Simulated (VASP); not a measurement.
# Li₁₁O₆: nudged elastic band

Li₁₁O₆, defect, 17 atoms in the cell. PBE, nudged elastic band; PAW potentials O, Li_sv (PBE set).

Path: a Li atom hops into a neighbouring Li vacancy; Moving images: 1; Charge of the cell: -1.

## Input

INCAR.step1:
```
PREC = Normal ; ENCUT = 500
EDIFF = 1E-6 ; ISMEAR = 0
SIGMA = 0.05 ; LREAL = F
LASPH = T ; NELM = 100
ALGO = Normal ; LWAVE = F
LCHARG = F ; ISYM = 0
NELECT = 70.0 ; IBRION = 2
NSW = 100 ; ISIF = 2
EDIFFG = -0.02 ; POTIM = 0.5
KPAR = 8
```

INCAR.step3, as INCAR.step1 but for:
```
- IBRION = 2
- NSW = 100
- ISIF = 2
- EDIFFG = -0.02
- POTIM = 0.5
+ IBRION = 1
+ POTIM = 0.3
+ NSW = 200
+ EDIFFG = -0.05
+ SPRING = -5
+ IMAGES = 1
```

KPOINTS:
```
k-points
0
Gamma
  5 5 5
```

00/POSCAR:
```
Li11O6
1.0
    0.0000000000      2.3268543819      2.3268543819
    4.6537087638      0.0000000000      4.6537087638
    6.9805631457      6.9805631457      0.0000000000
O Li
6 11
Direct
    0.0257799762      0.9906517171      0.9890548265
    0.9876494647      0.9934712145      0.3458758395
    0.0003900838      0.0009009552      0.6657906704
    0.9841865499      0.5150573234      0.0004662935
    0.0122259910      0.4921072786      0.3304874709
    0.0038403972      0.4978461794      0.6655561508
    0.2445384535      0.1202364872      0.4234644552
    0.2507297013      0.1227500924      0.7509955414
    0.2457795913      0.6343468830      0.0798948879
    0.2711111682      0.6323902640      0.3976889765
    0.2338180314      0.6179783757      0.7654593200
    0.7970558976      0.3507131960      0.2348058433
    0.7451129514      0.3837847316      0.5807864659
    0.7402925108      0.3340981272      0.9504613080
    0.7401511067      0.9307275026      0.2194385269
    0.7565864258      0.8637733445      0.5863918897
    0.7107516991      0.8941663277      0.9300482001
```

01/POSCAR:
```
Li11O6
1.0
    0.0000000000      2.3268543819      2.3268543819
    4.6537087638      0.0000000000      4.6537087638
    6.9805631457      6.9805631457      0.0000000000
O Li
6 11
Direct
   -0.0021381100      1.0057303460      1.0024141186
    1.0045486000      0.9805162370      0.3490848866
   -0.0069638159      0.0067806317      0.6707688702
    0.9849654693      0.5311283898     -0.0082430297
   -0.0214850153      0.5051031941      0.3416246263
   -0.0183796344      0.5063561515      0.6736803240
    0.2394501239      0.1481071639      0.4070180210
    0.2540103868      0.1251689209      0.7568656708
    0.2410935394      0.6079248762      0.0920016752
    0.2734393590      0.6231490091      0.4041019387
    0.2016085011      0.6443277223      0.7629553647
    0.9805688520      0.2639900291      0.1759229937
    0.7269552400      0.3919173411      0.5812912431
    0.7215541411      0.3670391391      0.9329336064
    0.7274084573      0.9060641183      0.2396523697
    0.7420743296      0.8781327714      0.5845242687
    0.7066341213      0.8902836814      0.9406215634
```

02/POSCAR:
```
Li11O6
1.0
    0.0000000000      2.3268543819      2.3268543819
    4.6537087638      0.0000000000      4.6537087638
    6.9805631457      6.9805631457      0.0000000000
O Li
6 11
Direct
   -0.0416376948      1.0225984234      1.0126498694
    0.9864011605      0.9996487055      0.3426712086
   -0.0332519757      0.0168596070      0.6775810457
    0.9829387394      0.5212342539     -0.0027382910
   -0.0551910326      0.5240535457      0.3540823791
   -0.0298016636      0.5138051680      0.6773463021
    0.2302959665      0.1806080949      0.3926755499
    0.2254753844      0.1309208171      0.7623509493
    0.2304367666      0.5839788561      0.1236986552
    0.2598359739      0.6205399906      0.4130891309
    0.2140017260      0.6509324789      0.7567454590
    1.1735323582      0.1639927805      0.1083313339
    0.7198583164      0.3919555716      0.5921420068
    0.7260499974      0.3944695291      0.9196725682
    0.7248086943      0.8803590066      0.2632423298
    0.7367701470      0.8967274829      0.5776779828
    0.6994771361      0.8823156881      0.9454481871
```

POSCAR.step1:
```
Li11O6
1.0
    0.0000000000      2.3268543819      2.3268543819
    4.6537087638      0.0000000000      4.6537087638
    6.9805631457      6.9805631457      0.0000000000
O Li
6 11
Direct
    0.0000000000      0.0000000000      0.0000000000
    0.0000000000      0.0000000000      0.3333333333
    0.0000000000      0.0000000000      0.6666666667
    0.0000000000      0.5000000000      0.0000000000
    0.0000000000      0.5000000000      0.3333333333
    0.0000000000      0.5000000000      0.6666666667
    0.2500000000      0.1250000000      0.4166666667
    0.2500000000      0.1250000000      0.7500000000
    0.2500000000      0.6250000000      0.0833333333
    0.2500000000      0.6250000000      0.4166666667
    0.2500000000      0.6250000000      0.7500000000
    0.7500000000      0.3750000000      0.2500000000
    0.7500000000      0.3750000000      0.5833333333
    0.7500000000      0.3750000000      0.9166666667
    0.7500000000      0.8750000000      0.2500000000
    0.7500000000      0.8750000000      0.5833333333
    0.7500000000      0.8750000000      0.9166666667
```

POSCAR.step2:
```
Li11O6
1.0
    0.0000000000      2.3268543819      2.3268543819
    4.6537087638      0.0000000000      4.6537087638
    6.9805631457      6.9805631457      0.0000000000
O Li
6 11
Direct
    0.0000000000      0.0000000000      0.0000000000
    0.0000000000      0.0000000000      0.3333333333
    0.0000000000      0.0000000000      0.6666666667
    0.0000000000      0.5000000000      0.0000000000
    0.0000000000      0.5000000000      0.3333333333
    0.0000000000      0.5000000000      0.6666666667
    0.2500000000      0.1250000000      0.4166666667
    0.2500000000      0.1250000000      0.7500000000
    0.2500000000      0.6250000000      0.0833333333
    0.2500000000      0.6250000000      0.4166666667
    0.2500000000      0.6250000000      0.7500000000
    1.2500000000      0.1250000000      0.0833333333
    0.7500000000      0.3750000000      0.5833333333
    0.7500000000      0.3750000000      0.9166666667
    0.7500000000      0.8750000000      0.2500000000
    0.7500000000      0.8750000000      0.5833333333
    0.7500000000      0.8750000000      0.9166666667
```

Commands (each step's output is kept before the next begins):
```
cat potpaw_PBE.64/O/POTCAR potpaw_PBE.64/Li_sv/POTCAR > POTCAR
cp INCAR.step1 INCAR
cp POSCAR.step1 POSCAR
mpirun -np 8 vasp_std > vasp.out
cp POSCAR.step2 POSCAR
mpirun -np 8 vasp_std > vasp.out
# 00 and 02 hold the relaxed ends, the second shifted as a whole so that the mean position stays; the images between are interpolated (pair-distance (IDPP), then moved at random by about 0.03 A so that the hop can leave its symmetric line)
cp INCAR.step3 INCAR
mpirun -np 8 vasp_std > vasp.out
```

## Result

- Barrier (eV): 0.334
- Barrier of the reverse step (eV): 0.334
- Energy of the second end over the first (eV): 0.000
- Top of the path (share of its length): 0.50
- Length of the path (Å): 2.07
- Steps of the band: 9
- Ionic steps, all stages: 45
- Electronic steps, all stages: 371

Energy along the relaxed band:

| Image | Distance along the path (Å) | Energy above the first end (eV) | Slope along the path (eV/Å) | Largest force across the path (eV/Å) |
|---|---|---|---|---|
| 0 | 0.000 | 0.000 | relaxed end |  |
| 1 | 1.036 | 0.334 | 0.002 | 0.042 |
| 2 | 2.071 | 0.000 | relaxed end |  |

The cell is OLi2 (18 atoms) with one Li atom missing.

The two ends have the same energy within 0.01 eV.

Limits: the cell holds 17 atoms, so the vacancy or interstitial meets its own images and the barrier isn't that of a lone defect; the cell is charged against a uniform background; the barrier compares two equally charged cells; the middle image stays on the straight, symmetric line between the sites; a way around it wasn't tried; a single image in the middle can't show two humps with a dip between them, and says nothing of the springs.

VASP 6.6.1 took 929 s on 8 cores (Intel Xeon 6975P-C (Granite Rapids)), a shared host.
